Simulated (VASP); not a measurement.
**HfAu: single point with PBE**

Sheet: HfAu, a sheet with vacuum.

```
Hf Au
1.0
     4.55277    0.00000    0.00000
    -2.27638    3.94281    0.00000
     0.00000    0.00000   23.80000
Hf Au
1 1
Direct
  0.00000 0.00000 0.29412
  0.66667 0.33333 0.29412
```

The cell was built by a generator and needn't be a form met in nature.

The cell isn't the ideal one: species swapped into a sheet of the BeSi type.

* Program: VASP 6.6.1
* Task: single point
* Functional: PBE
* Potentials or basis: VASP PAW PBE potentials, release 64 (Hf_pv, Au)
* Cutoff: 520 eV
* k mesh: 15 × 15 × 1
* Occupations: gaussian, width 0.1 eV
* Spin: no spin polarisation

```yaml
Band_gap_on_the_k_mesh: none (metal or under the smearing width)
Work_function_of_the_upper_face: 3.98 eV
Work_function_of_the_lower_face: 3.98 eV
```

Levels at points of the mesh, in eV from the Fermi level:
```csv
k point,band 9,band 10,band 11,band 12,band 13,band 14
"(0.00, 0.00, 0.00)",-4.03,-0.11,-0.11,0.43,0.63,1.43
```

Wall time 5.9 min on 1 thread of Intel(R) Xeon(R) 6975P-C (Granite Rapids) (shared host), peak memory 0.67 GiB.

The run has no spin-orbit coupling, so splittings on Au, Hf are missing.
